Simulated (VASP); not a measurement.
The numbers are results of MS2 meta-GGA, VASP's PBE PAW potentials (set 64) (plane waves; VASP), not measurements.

VASP input:

### POSCAR
```
Cr
1
    2.9151438510     0.0000000000     0.0000000000
    0.0000000000     2.9151438510     0.0000000000
    0.0000000000     0.0000000000     2.9151438510
Cr
2
Direct
  0.0000000000   0.0000000000   0.0000000000
  0.5000000000   0.5000000000   0.5000000000
```

### INCAR
```
! general
SYSTEM =Cr
PREC   =Accurate
ENCUT  =520
LREAL  =.False.
LASPH  =.True.

! electronic loop
EDIFF  =1E-7
NELM   =100
ALGO   =Normal
LMAXMIX=4
LMIXTAU=.True.

! smearing
ISMEAR =1
SIGMA  =0.1

! functional
METAGGA=MS2

! spin
ISPIN  =2
MAGMOM =2.0 -2.0

! ions
ISIF   =2

! output
LWAVE  =.False.
LCHARG =.False.
LORBIT =10
```

KPOINTS:
```
Automatic mesh
0
Gamma
13 13 13
0 0 0
```

POTCAR, in this order: Cr_pv (PBE.64 set). Program: vasp_std.

The resulting files:

### OSZICAR
```
       N       E                     dE             d eps       ncg     rms          rms(c)
DAV:   1     0.212368444142E+03    0.21237E+03   -0.13795E+04  5384   0.175E+03
DAV:   2    -0.357020733439E+02   -0.24807E+03   -0.24638E+03  5520   0.500E+02
DAV:   3    -0.445432780412E+02   -0.88412E+01   -0.87923E+01  7248   0.105E+02
DAV:   4    -0.446766778437E+02   -0.13340E+00   -0.13331E+00  6512   0.131E+01
DAV:   5    -0.446796879448E+02   -0.30101E-02   -0.30100E-02  8048   0.150E+00    0.274E+01
DAV:   6    -0.292146956245E+02    0.15465E+02   -0.89502E+01  6128   0.109E+02    0.153E+01
DAV:   7    -0.275093354055E+02    0.17054E+01   -0.94487E+00  5520   0.412E+01    0.732E+00
DAV:   8    -0.275868807361E+02   -0.77545E-01   -0.41872E-01  9520   0.497E+00    0.832E+00
DAV:   9    -0.275511072137E+02    0.35774E-01   -0.54858E-02  7368   0.157E+00    0.101E+01
DAV:  10    -0.277091669356E+02   -0.15806E+00   -0.16721E+00  7424   0.886E+00    0.171E+00
DAV:  11    -0.277117745413E+02   -0.26076E-02   -0.88580E-02  6664   0.273E+00    0.202E+00
DAV:  12    -0.277125906025E+02   -0.81606E-03   -0.98955E-03  8320   0.816E-01    0.691E-01
DAV:  13    -0.277137203207E+02   -0.11297E-02   -0.16673E-03  8112   0.384E-01    0.268E-01
DAV:  14    -0.277133872794E+02    0.33304E-03   -0.11629E-04  6240   0.119E-01    0.223E-01
DAV:  15    -0.277137464359E+02   -0.35916E-03   -0.25239E-04  6920   0.128E-01    0.704E-02
DAV:  16    -0.277136536996E+02    0.92736E-04   -0.18740E-05  6288   0.401E-02    0.400E-02
DAV:  17    -0.277136203866E+02    0.33313E-04   -0.32342E-06  6536   0.214E-02    0.140E-02
DAV:  18    -0.277136383325E+02   -0.17946E-04   -0.57828E-07  7664   0.653E-03    0.284E-03
DAV:  19    -0.277136539963E+02   -0.15664E-04   -0.74892E-08  3016   0.326E-03    0.324E-03
DAV:  20    -0.277136498475E+02    0.41487E-05   -0.24051E-08  2800   0.151E-03    0.125E-03
DAV:  21    -0.277136507235E+02   -0.87601E-06   -0.73930E-09  2880   0.730E-04    0.545E-04
DAV:  22    -0.277136514249E+02   -0.70138E-06   -0.44694E-09  2816   0.434E-04    0.405E-04
DAV:  23    -0.277136515019E+02   -0.76990E-07   -0.28114E-09  2840   0.335E-04
   1 F= -.27713652E+02 E0= -.27713750E+02  d E =0.295396E-03  mag=    -0.0000
```

File OUTCAR:
```
------------------------ aborting loop because EDIFF is reached ----------------------------------------
  FORCE on cell =-STRESS in cart. coord.  units (eV):
  Direction    XX          YY          ZZ          XY          YZ          ZX
  --------------------------------------------------------------------------------------
  Total       -0.6615002     -0.6615002     -0.6615002      0.0000000      0.0000000     -0.0000000
  in kB      -42.7819537    -42.7819537    -42.7819537      0.0000000      0.0000000     -0.0000000
  external PRESSURE =     -42.7819537 kB  Pullay stress =       0.0000000 kB
  volume of cell :       24.77
      direct lattice vectors                 reciprocal lattice vectors
     2.915143851  0.000000000  0.000000000     0.343036245  0.000000000  0.000000000
     0.000000000  2.915143851  0.000000000     0.000000000  0.343036245  0.000000000
     0.000000000  0.000000000  2.915143851     0.000000000  0.000000000  0.343036245
 POSITION                                       TOTAL-FORCE (eV/Angst)
 -----------------------------------------------------------------------------------
      0.00000      0.00000      0.00000         0.000000      0.000000     -0.000000
      1.45757      1.45757      1.45757        -0.000000     -0.000000      0.000000
 -----------------------------------------------------------------------------------
    total drift:                                0.000000      0.000000     -0.000000
  FREE ENERGIE OF THE ION-ELECTRON SYSTEM (eV)
  ---------------------------------------------------
  free  energy   TOTEN  =       -27.7136515019 eV

  energy  without entropy=      -27.7139468982  energy(sigma->0) =      -27.71374997

 total charge

# of ion       s       p       d       tot
------------------------------------------
    1        0.973   6.380   4.092  11.445
    2        0.973   6.380   4.092  11.445
--------------------------------------------------
tot          1.947  12.761   8.183  22.891

 magnetization (x)

# of ion       s       p       d       tot
------------------------------------------
    1        0.160   0.032   1.978   2.170
    2       -0.160  -0.032  -1.978  -2.170
--------------------------------------------------
tot          0.000   0.000   0.000   0.000
```
(Selected blocks of OUTCAR.)

**OUTCAR**
```
 val. band max:       10.2255538899   @ k =   0.3846   0.0769   0.0000

 cond. band min:      10.3143807812   @ k =   0.4615   0.1538   0.0000


 Fermi energy:        10.2311366485

 spin component 1

 k-point     1 :       0.0000    0.0000    0.0000
  band No.  band energies     occupation
      1     -35.1111      1.00000
      2     -35.1110      1.00000
      3     -35.1107      1.00000
      4     -32.8789      1.00000
      5     -32.8789      1.00000
      6     -32.8789      1.00000
      7       2.1241      1.00000
      8       6.3771      1.00000
      9       6.3777      1.00000
     10       8.8210      1.00000
     11       8.8210      1.00000
     12       8.8211      1.00000
     13      11.8998     -0.00000
     14      11.9004     -0.00000
     15      13.0640      0.00000
     16      13.0640      0.00000

 k-point     2 :       0.0769    0.0000    0.0000
  band No.  band energies     occupation
      1     -35.1166      1.00000
      2     -35.1090      1.00000
      3     -35.1087      1.00000
      4     -32.8884      1.00000
      5     -32.8801      1.00000
      6     -32.8801      1.00000
      7       2.2470      1.00000
      8       6.4391      1.00000
      9       6.4407      1.00000
     10       8.8027      1.00000
     11       8.8028      1.00000
     12       8.8501      1.00000
     13      11.8109     -0.00000
     14      11.9322     -0.00000
     15      12.9037      0.00000
     16      12.9037      0.00000

 k-point     3 :       0.1538    0.0000    0.0000
  band No.  band energies     occupation
      1     -35.1318      1.00000
      2     -35.1033      1.00000
      3     -35.1030      1.00000
      4     -32.9147      1.00000
      5     -32.8833      1.00000
      6     -32.8832      1.00000
      7       2.6081      1.00000
      8       6.6046      1.00000
      9       6.6271      1.00000
     10       8.7536      1.00000
     11       8.7537      1.00000
...
```

The compound is Cr in the bcc, AFM order structure. This cell is one point of a volume scan, at 1.03 of the reference volume. It is a metal: the printed band maximum and minimum are only the mesh states next to the Fermi level, the lower of them partly filled, and their distance is no band gap.
